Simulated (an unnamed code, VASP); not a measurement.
**Cross-check of AsP (buckled honeycomb sheet of PAs) between VASP and the unnamed code**

One calculation is typed for both programs; each brings its own data sets. How far apart do they land? Of the first pair: The structure shown is the start of the unnamed-code relaxation below; VASP solves that cell, so the two are compared at the walk's first step.

Program: the unnamed code. Level of theory: plane waves, with VASP 6.6.1 beside it; PBE. Results are calculated unless marked as measured.

## 1. The starting structure

The cell holds 2 atoms: 1 P and 1 As. Cell: a = 3.461 Å, b = 3.461 Å, c = 14.400 Å, α = 90.0°, β = 90.0°, γ = 120.0°. As first built, before any earlier steps moved the atoms or strained the cell (in the runner's words): own sheet built from covalent radii; start for a relaxation. Vacuum lies along c.

## 2. The unnamed code: relaxation, PBE

The unnamed code runs on its default PAW (the set named soft_2) files.

The two programs are compared at the cell with which this relaxation starts, whose forces are those of its first step.

Input file input.yaml:

```yaml
crystal:
  lattice:
    - [3.4605031847, 0.0, 0.0]
    - [-1.7302515924, 2.9968836679, 0.0]
    - [0.0, 0.0, 14.4]
  atoms:
    - { symbol: P, position: [0.3333333333, 0.6666666667, 0.5456519321] }
    - { symbol: As, position: [0.6666666667, 0.3333333333, 0.4543480679] }
kpoints:
  mp_grid: { grid: [8, 8, 1] }
scf:
  occupations: { method: fermi_dirac, width: 0.05 }
  max_iter: 100
hamiltonian:
  xc: pbe
relax:
  adjacent_minimum: "off"
  f_tol: 0.01
  max_steps: 60
  cell: { fix: [c, alpha, beta] }
```

On the command line:

```sh
$ dft run input.yaml --threads 4 --pin off --max-ram 10240MiB --backend cpu --events-out ev --progress --plain --runs-dir out
```

Numbers of over 12 decimals in the logs are rounded to 6 here.

What it wrote:

```text
Engine: dft, aarch64-unknown-linux-gnu
Pseudopotentials: kind: paw
Pseudopotential: P, paw, valence charge 5, recommended cutoff 420 eV (normal), P.paw
Pseudopotential: As, paw, valence charge 15, recommended cutoff 420 eV (normal), As.paw
Functional definition: PBE
  parameter kappa = 0.804
  parameter beta = 0.066725
  exchange = pbe_x(kappa = kappa, mu = beta*pi^2/3)
  correlation = pbe_c(beta = beta)
Crystal: 2 atoms, lattice volume = 149.338 Å³
Basis set: ecut = 420 eV, 2899 PW (Γ), exchange–correlation on 48×48×200 points (8 copies of the dense FFT grid, shifted against one another)
Bands: 14, of which v1, the nominal top of the filled ones, is band 10 counted from 1 (9 counted from 0)
Symmetry: 6 space group operations
Space group: P3m1 (ITA 156), of the structure as read, at distance tolerance 5.3e-5 Å
k-points: 10 of 64 (time reversal used)
Non-local potential: P, projectors of the file, l = 0: 2, l = 1: 2, l = 2: 2
Non-local potential: As, projectors of the file, l = 0: 2, l = 1: 2, l = 2: 3, l = 3: 1
PAW form: soft (Blöchl's): semilocal exchange-correlation on the pseudo side does not see the compensation charge
PAW one-centre angular grid: P, 110 points (default); XC on 64 Gauss nodes
PAW one-centre angular grid: As, 590 points (default); XC on 64 Gauss nodes
Initial density: superposition of atomic densities (neutral atoms: chi_scale 0, normalization atom), corrected by the library's trained network
Initial wavefunctions: pseudopotential atomic-orbital guess
Functional: x = pbe(κ = 0.804, μ = 0.219515), c = pbe(β = 0.066725)
SCF iter   1: F=—  HF=-5611.709096 eV  |F-HF|=—  |Δ(HF+E_count)|=         —  Δρ=1.62e-3  dr2=2.75e-2  ethr=1.77e-3  ⟨swp⟩=6.4  Hψ=955  notcnv=0
preconditioner: auto → none  [insulator: Δε(μ)=1.934 eV  Ē_g=9.685 eV  σ=0.050 eV  W_gap=1.00  n_scr=8 (ndim 8)  ℏωp=9.6 eV  f_vac=0.641  D(μ)=0.00/eV (n_scr^D=0)  ε∞_Penn≈2.0]
SCF iter   2: F=—  HF=-5611.722689 eV  |F-HF|=—  |Δ(HF+E_count)|=   1.36e-2  Δρ=3.19e-3  dr2=1.04e-1  ethr=1.37e-4  ⟨swp⟩=3.1  Hψ=313  notcnv=0
SCF iter   3: F=—  HF=-5611.707366 eV  |F-HF|=—  |Δ(HF+E_count)|=   1.53e-2  Δρ=4.61e-4  dr2=7.30e-4  ethr=1.37e-4  ⟨swp⟩=3.3  Hψ=230  notcnv=0
SCF iter   4: F=—  HF=-5611.707794 eV  |F-HF|=—  |Δ(HF+E_count)|=   4.29e-4  Δρ=1.40e-4  dr2=2.25e-5  ethr=3.65e-6  ⟨swp⟩=3.3  Hψ=303  notcnv=0
SCF iter   5: F=—  HF=-5611.707841 eV  |F-HF|=—  |Δ(HF+E_count)|=   4.65e-5  Δρ=5.81e-5  dr2=2.97e-6  ethr=1.13e-7  ⟨swp⟩=2.1  Hψ=257  notcnv=0
SCF iter   6: F=—  HF=-5611.707854 eV  |F-HF|=—  |Δ(HF+E_count)|=   1.33e-5  Δρ=7.98e-6  dr2=1.45e-7  ethr=1.48e-8  ⟨swp⟩=2.0  Hψ=218  notcnv=0
SCF iter   7: F=-5611.707854 eV  HF=-5611.707854 eV  |F-HF|=9.22e-10  |Δ(HF+E_count)|=   1.44e-7  Δρ=1.16e-6  dr2=1.88e-9  ethr=5.00e-10  ⟨swp⟩=5.0  Hψ=468  notcnv=0
SCF 1 converged in 7 iterations: F = -5611.707854 eV  dr2 = 1.88e-9
  greatest PAW one-centre occupation: 0.999 electrons in one spin orbital (limit 2), on the As atom at site 1 (counted from 0), in its partial waves of l = 2
relax step   1: F+E_penalty+E_count = -5611.70785431 eV  Δ(F+E_penalty+E_count) = +0.000e0 eV  max|allowed force component| = 2.639e-2 eV/Å  Δτ_max = 0.0000 Å  P = -0.028 GPa  Ω = 149.338 Å³  fix = [c, alpha, beta]  reactions: c +0.036 GPa  (7 SCF iters, dr2 threshold 1.00e-7 eV, accepted)
[...]
relax step   2: F+E_penalty+E_count = -5611.70789534 eV  Δ(F+E_penalty+E_count) = -4.103e-5 eV  max|allowed force component| = 4.924e-2 eV/Å  Δτ_max = 0.0035 Å  P = -0.019 GPa  Ω = 148.741 Å³  energy of the carried Pulay correction = +2.169e-5 eV  fix = [c, alpha, beta]  reactions: c -0.071 GPa  (6 SCF iters, dr2 threshold 4.35e-8 eV, accepted)
[...]
relax step   3: F+E_penalty+E_count = -5611.70798467 eV  Δ(F+E_penalty+E_count) = -8.933e-5 eV  max|allowed force component| = 6.722e-3 eV/Å  Δτ_max = 0.0018 Å  P = -0.012 GPa  Ω = 148.970 Å³  energy of the carried Pulay correction = +1.335e-5 eV  fix = [c, alpha, beta]  reactions: c -0.011 GPa  (5 SCF iters, dr2 threshold 1.52e-7 eV, accepted)
[...]
relax step   4: F+E_penalty+E_count = -5611.70797183 eV  Δ(F+E_penalty+E_count) = +1.284e-5 eV  max|allowed force component| = 6.723e-3 eV/Å  Δτ_max = 0.0000 Å  P = -0.012 GPa  Ω = 148.970 Å³  fix = [c, alpha, beta]  reactions: c -0.011 GPa  stress off target by 1.33e-2 GPa on what of the cell is left free  SCF on the basis re-selected at this cell (its energy is not comparable with the rows above)  (6 SCF iters)
basis re-selected at this cell: Δ(F+E_penalty+E_count) = +1.284e-5 eV, ΔP = -0.000 GPa vs the last step (what re-selecting the basis moved, of the pressure what is left beyond the Pulay correction that the steps carried, after the strain that the cell walked since its last selection, with what the two solves' SCF thresholds leave and, on support functions, any second-order correction that the steps lacked; it is no m [...]
SCF converged after 6 iterations
Free energy (F): -5611.707972 eV
Harris-Foulkes:  -5611.707972 eV  (|F-HF|=5.46e-12)
Internal energy: -5611.707972 eV  (E = F + TS)
E sigma→0 (E₀):  -5611.707972 eV
Fermi energy:    -1.098134 eV
--- Per-component energies (eV) ---
  E_band       = -441.184890
  E_kinetic    = 170.642776
  E_local      = -7474.531163  (includes V_loc(G=0)·N_el)
  E_nonlocal   = -636.447019
  E_hartree    = 3706.140895
  E_xc         = -139.423232
  E_vxc        = -138.181937  (∫ρ·V_xc dr)
  E_paw        = -2404.170917  (= ΣΔE_a)
  E_vpaw       = 225.050654  (= ΣTr[D̂ρ^β])
  E_aug_tail   = 0.000012  (compensation charges beyond the density's cutoff)
  E_ewald      = 1166.080675
  E_smearing   = -0.000000  (= −TS)
  E_closure    = 0.000000  (closes the sum)
  Σ components = -5611.707972   (vs F -5611.707972, Δ=0.00e0)
--- Forces (eV/Å), atoms counted from 1 ---
  atom   1  P     -0.00000000     0.00000000    -0.00672319
  atom   2  As     0.00000000    -0.00000000     0.00672315
  max |Σ_I F_I| component: 4.45e-8 eV/Å
--- Stress (GPa, compression-positive) ---
       -0.013278       0.000000       0.000000
        0.000000      -0.013278      -0.000000
        0.000000      -0.000000      -0.010670
  P = ⅓ Tr σ = -0.0124 GPa (-0.124 kbar)
--- Relaxed structure (3 steps of the walk, 3 accepted, 1 SCFs on fresh bases) ---
  F+E_penalty+E_count = -5611.70797183 eV   max|allowed force component| = 6.723e-3 eV/Å   (the final SCF, on the basis selected at the relaxed cell)
  cell:  # Å, volume = 148.9702 Å³
    - [3.456234, 2.8831894987164442e-11, 0]
    - [-1.728117, 2.993186, 0]
    - [0, 0, 14.4]
  atoms:
    - { symbol: P, position: [0.333333, 0.666667, 0.545770] }
    - { symbol: As, position: [0.666667, 0.333333, 0.454230] }
```

The job ended after 2 s (4 threads of Arm Neoverse V2, shared host; peak memory 0.38 GiB).

Reading the cycles: dr2 is the Hartree energy of the density residual (eV), the measure of convergence; HF is the Harris–Foulkes estimate of the energy, which meets the free energy F at convergence.

## 3. VASP: single point, PBE, start cell, pair 1

The same cell, functional, mesh and smearing now go to VASP, with its own data sets.

Lines of VASP's logs that name or quote its potential files are left out.

Input file INCAR:

```
SYSTEM = AsP
PREC = Accurate
ENCUT = 400
EDIFF = 1E-06
NELM = 120
ISMEAR = -1
SIGMA = 0.05
LREAL = .FALSE.
ALGO = Normal
GGA = PE
NBANDS = 11
LORBIT = 11
LWAVE = .FALSE.
LCHARG = .FALSE.
ISIF = 2
LASPH = .TRUE.
GGA_COMPAT = .FALSE.
EFERMI = MIDGAP
```

Input file POSCAR:

```
AsP
1.0
    3.4605030000      0.0000000000      0.0000000000
   -1.7302520000      2.9968840000      0.0000000000
    0.0000000000      0.0000000000     14.4000000000
P As
1 1
Direct
    0.3333333184      0.6666664442      0.5456519444
    0.6666668037      0.3333332221      0.4543480556
```

Input file KPOINTS:

```
Automatic mesh
0
Gamma
8 8 1
0 0 0
```

PAW data sets: P and As (PBE family, release 64).

On the command line:

```sh
$ mpirun -np 1 vasp_std
```

What it wrote:

```text
[banner, memory and clock lines left out]
running    1 mpi-ranks, on    1 nodes
 distrk:  each k-point on    1 cores,    1 groups
 distr:  one band on    1 cores,    1 groups

 POSCAR found type information on POSCAR P As
 POSCAR found :  2 types and       2 ions
 LDA part: xc-table for (Slater+PW92), standard interpolation
 POSCAR, INCAR and KPOINTS ok, starting setup
 FFT: planning ... GRIDC
 FFT: planning ... GRID_SOFT
 FFT: planning ... GRID
 WAVECAR not read
 entering main loop
       N       E                     dE             d eps       ncg     rms          rms(c)
DAV:   1     0.482366408426E+02    0.48237E+02   -0.29038E+03   220   0.517E+02
DAV:   2    -0.563313806396E+01   -0.53870E+02   -0.52535E+02   339   0.982E+01
DAV:   3    -0.998440379150E+01   -0.43513E+01   -0.43338E+01   307   0.351E+01
DAV:   4    -0.100378178000E+02   -0.53414E-01   -0.53404E-01   283   0.455E+00
DAV:   5    -0.100387344235E+02   -0.91662E-03   -0.91661E-03   332   0.542E-01    0.482E+00
DAV:   6    -0.995875002140E+01    0.79984E-01   -0.27219E-01   253   0.198E+00    0.288E+00
DAV:   7    -0.993639434605E+01    0.22356E-01   -0.73843E-02   267   0.149E+00    0.535E-01
DAV:   8    -0.993607444259E+01    0.31990E-03   -0.64264E-03   280   0.458E-01    0.149E-01
DAV:   9    -0.993596352266E+01    0.11092E-03   -0.87224E-04   280   0.154E-01    0.616E-02
DAV:  10    -0.993594066805E+01    0.22855E-04   -0.27957E-04   291   0.887E-02    0.266E-02
DAV:  11    -0.993593407108E+01    0.65970E-05   -0.31993E-05   274   0.262E-02    0.124E-02
DAV:  12    -0.993592069333E+01    0.13378E-04   -0.48987E-05   260   0.317E-02    0.808E-03
DAV:  13    -0.993594394249E+01   -0.23249E-04   -0.50090E-06   302   0.984E-03    0.542E-03
DAV:  14    -0.993599839576E+01   -0.54453E-04   -0.13178E-05   245   0.130E-02    0.471E-03
DAV:  15    -0.993601328336E+01   -0.14888E-04   -0.47589E-07   320   0.354E-03    0.225E-03
DAV:  16    -0.993604243272E+01   -0.29149E-04   -0.10973E-06   281   0.396E-03    0.256E-03
DAV:  17    -0.993604653814E+01   -0.41054E-05   -0.52584E-08   264   0.105E-03    0.110E-03
DAV:  18    -0.993605175719E+01   -0.52190E-05   -0.27265E-07   250   0.154E-03    0.680E-04
DAV:  19    -0.993605229334E+01   -0.53615E-06   -0.34996E-08   253   0.497E-04
   1 F= -.99360523E+01 E0= -.99360523E+01  d E =-.130813E-08
```

Parts of OUTCAR (step 3):

```text
ion  position               nearest neighbor table
   1  0.333  0.667  0.546-   2 2.39   2 2.39   2 2.39
   2  0.667  0.333  0.454-   1 2.39   1 2.39   1 2.39

  LATTYP: Found a hexagonal cell.
 ALAT       =     3.4605030000
 C/A-ratio  =     4.1612447670

 Subroutine GETGRP returns: Found  6 space group operations
 (whereof  6 operations were pure point group operations)

The static configuration has the point symmetry C_3v.

 Found     10 irreducible k-points:

   k-points           NKPTS =     10   k-points in BZ     NKDIM =     10   number of bands    NBANDS=     11

   dimension x,y,z NGX =    24 NGY =   24 NGZ =   96
   dimension x,y,z NGXF=    48 NGYF=   48 NGZF=  192

   ENCUT  =  400.0 eV  29.40 Ry    5.42 a.u.   5.64  5.64 23.48*2*pi/ulx,y,z

   NELECT =      10.0000    total number of electrons

 k-points in reciprocal lattice and weights: Automatic mesh
   0.00000000  0.00000000  0.00000000       0.016
   0.12500000  0.00000000  0.00000000       0.094
   0.25000000  0.00000000  0.00000000       0.094
   0.37500000 -0.00000000  0.00000000       0.094
   0.50000000  0.00000000  0.00000000       0.047
   0.12500000  0.12500000  0.00000000       0.094
   0.25000000  0.12500000  0.00000000       0.188
   0.37500000  0.12500000  0.00000000       0.188
   0.25000000  0.25000000  0.00000000       0.094
   0.37500000  0.25000000  0.00000000       0.094

 average (electrostatic) potential at core
       1 -90.9833       2 -57.0571

 E-fermi :  -2.0131

 k-point     1 :       0.0000    0.0000    0.0000
  band No.  band energies     occupation
      1     -16.5603      2.00000
      2      -9.5342      2.00000
      3      -3.3004      2.00000
      4      -2.9630      2.00000
      5      -2.9630      2.00000
      6      -0.2370      0.00000
      7       0.8183      0.00000
      8       0.8183      0.00000
      9       2.2932      0.00000
     10       2.5558      0.00000
    ...

 k-point     2 :       0.1250    0.0000    0.0000
  band No.  band energies     occupation
      1     -16.3349      2.00000
      2      -9.4617      2.00000
      3      -4.5516      2.00000
      4      -3.4088      2.00000
      5      -3.1915      2.00000
      6      -0.0064      0.00000
      7       1.3118      0.00000
      8       1.3944      0.00000
      9       2.6015      0.00000
     10       2.8108      0.00000
    ...

 k-point     3 :       0.2500    0.0000    0.0000
  band No.  band energies     occupation
      1     -15.6734      2.00000
      2      -9.5910      2.00000
      3      -6.3450      2.00000
      4      -4.1742      2.00000
      5      -3.0888      2.00000
      6      -0.9022      0.00000
      7       1.8334      0.00000
      8       1.9279      0.00000
      9       3.2055      0.00000
     10       3.5882      0.00000
    ...

  Total       -0.0318802     -0.0318802      0.0680014      0.0000000      0.0000000      0.0000000
  in kB       -0.3420263     -0.3420264      0.7295533      0.0000001      0.0000000      0.0000000
  external PRESSURE =       0.0151668 kB  Pullay stress =       0.0000000 kB

  energy-cutoff  :      400.00
  volume of cell :      149.34
      direct lattice vectors                 reciprocal lattice vectors
     3.460503000  0.000000000  0.000000000     0.288975331  0.166840006  0.000000000
    -1.730252000  2.996884000  0.000000000     0.000000000  0.333679916  0.000000000
     0.000000000  0.000000000 14.400000000     0.000000000  0.000000000  0.069444444

 POSITION                                       TOTAL-FORCE (eV/Angst)
 -----------------------------------------------------------------------------------
     -0.00000      1.99792      7.85739        -0.000000     -0.000000      0.056063
      1.73025      0.99896      6.54261         0.000000      0.000000     -0.056063
 -----------------------------------------------------------------------------------
    total drift:                               -0.000203      0.000220      0.000464

  FREE ENERGIE OF THE ION-ELECTRON SYSTEM (eV)
  ---------------------------------------------------
  free  energy   TOTEN  =        -9.9360522933 eV

  energy  without entropy=       -9.9360522920  energy(sigma->0) =       -9.93605229

 total charge
# of ion       s       p       d       tot
------------------------------------------
    1        1.108   1.327   0.000   2.435
    2        1.286   1.390   0.055   2.730
--------------------------------------------------
tot          2.394   2.717   0.055   5.165

[... 3 further parts left out ...]
```

## 4. Comparison

Known differences besides the potentials themselves: the data sets hold 20 valence electrons in the unnamed code (on its default PAW (the set named soft_2) files) and 10 in VASP; the cutoff is 420 eV in the unnamed code and 400 eV in VASP. Total energies have different zeros and are not compared.

Forces (eV/Å; atoms numbered as in POSCAR):

| atom | unnamed code x, y, z | VASP x, y, z |
| --- | --- | --- |
| P1 | 0.000, 0.000, 0.026 | 0.000, 0.000, 0.056 |
| As2 | 0.000, 0.000, -0.026 | 0.000, 0.000, -0.056 |

The forces differ by 17 meV/Å r.m.s., which is 52.9 % of the r.m.s. force of 0.032 eV/Å (both taken over all components). Where the cell holds vacuum, a pressure given here is an average over it and none of the material.

## 5. Further runs

Further runs change the set-up of one program: the unnamed code's method, potentials or start, or VASP's data sets, cutoff or form of LDA. The table gives that difference for each run.

| run | r.m.s. force difference (meV/Å) |
| --- | --- |
| as above | 17 |
| VASP with the data sets P and As_d and a cutoff of 520 eV | 13 |

## 6. The unnamed code: relaxation, PBE

This run makes the geometry at which the two programs are then compared.

The structure compared here is the end of the unnamed-code relaxation.

This is the run of step 2 again, met here at its other cell.

## 7. VASP: single point, PBE, cell relaxed in part, pair 2

The same cell, functional, mesh and smearing now go to VASP, with its own data sets.

INCAR: that of step 3 with these lines changed.

```diff
@@ -2,3 +2,3 @@
 PREC = Accurate
-ENCUT = 400
+ENCUT = 500
 EDIFF = 1E-06
```

Input file POSCAR:

```
AsP
1.0
    3.4562336156      0.0000000000      0.0000000000
   -1.7281168078      2.9931861125      0.0000000000
    0.0000000000      0.0000000000     14.4000000000
P As
1 1
Direct
    0.3333333333      0.6666666667      0.5457695286
    0.6666666667      0.3333333333      0.4542304714
```

KPOINTS is that of step 3.

On the command line:

```sh
$ mpirun -np 1 vasp_std
```

What it wrote:

```text
[... set-up lines as in an earlier step ...]
 entering main loop
       N       E                     dE             d eps       ncg     rms          rms(c)
DAV:   1     0.544766264694E+02    0.54477E+02   -0.32918E+03   220   0.625E+02
DAV:   2    -0.459491367054E+01   -0.59072E+02   -0.55711E+02   326   0.105E+02
DAV:   3    -0.995728190534E+01   -0.53624E+01   -0.53313E+01   302   0.388E+01
DAV:   4    -0.100386838357E+02   -0.81402E-01   -0.81374E-01   307   0.551E+00
[...]
DAV:  17    -0.993623823617E+01   -0.35462E-05   -0.52085E-08   256   0.109E-03    0.109E-03
DAV:  18    -0.993624306601E+01   -0.48298E-05   -0.28407E-07   250   0.157E-03    0.706E-04
DAV:  19    -0.993624363743E+01   -0.57142E-06   -0.34211E-08   245   0.492E-04
   1 F= -.99362436E+01 E0= -.99362436E+01  d E =-.138563E-08
```

Parts of OUTCAR (step 7):

```text
  Total        0.0101708      0.0101708      0.0234053      0.0000000     -0.0000000      0.0000000
  in kB        0.1093875      0.1093875      0.2517242      0.0000000     -0.0000000      0.0000000
  external PRESSURE =       0.1568331 kB  Pullay stress =       0.0000000 kB

 POSITION                                       TOTAL-FORCE (eV/Angst)
 -----------------------------------------------------------------------------------
     -0.00000      1.99546      7.85908         0.000000     -0.000000      0.021867
      1.72812      0.99773      6.54092        -0.000000      0.000000     -0.021867
 -----------------------------------------------------------------------------------
    total drift:                               -0.000000     -0.000000     -0.000149

  FREE ENERGIE OF THE ION-ELECTRON SYSTEM (eV)
  ---------------------------------------------------
  free  energy   TOTEN  =        -9.9362436374 eV

  energy  without entropy=       -9.9362436360  energy(sigma->0) =       -9.93624364

[... 1 part as in an earlier step ...]

[... 2 further parts left out ...]
[key lines of the parts left out:]
E-fermi :  -1.9994
```

## 8. Differences

What differs besides the data sets and the points named for the pairs above, as far as they apply: the data sets hold 20 valence electrons in the unnamed code (on its default PAW (the set named soft_2) files) and 10 in VASP; the cutoff is 420 eV in the unnamed code and 500 eV in VASP; the unnamed code's pressure holds a Pulay correction, VASP's none. Total energies have different zeros and are not compared.

Both answers:

| quantity | unnamed code | VASP | difference |
| --- | --- | --- | --- |
| pressure (GPa) | -0.01 | 0.02 | -0.03 |
| gap on the k mesh (eV) | 1.906 | 1.909 | -0.003 |

The largest component of a force difference here is 29 meV/Å. A gap on the mesh is an upper bound, since the band edges may lie between its points. Where the cell holds vacuum, a pressure given here is an average over it and none of the material.

[end of part 1 of 2]

[Lines on the potential files, build, host, timing and source positions are cut from VASP's logs without a mark.]

[Logs are printed without paths, hosts, clocks, repeated set-up lines and the standing remarks that a program may print on its own settings, such as how far it seeks lower states.]

[Hosts, paths, dates, database ids (printed as entryN), source tags and the programs' standing remarks are cut or masked in the printed files.]

[VASP runs that did not converge can be left out without a line of their own.]
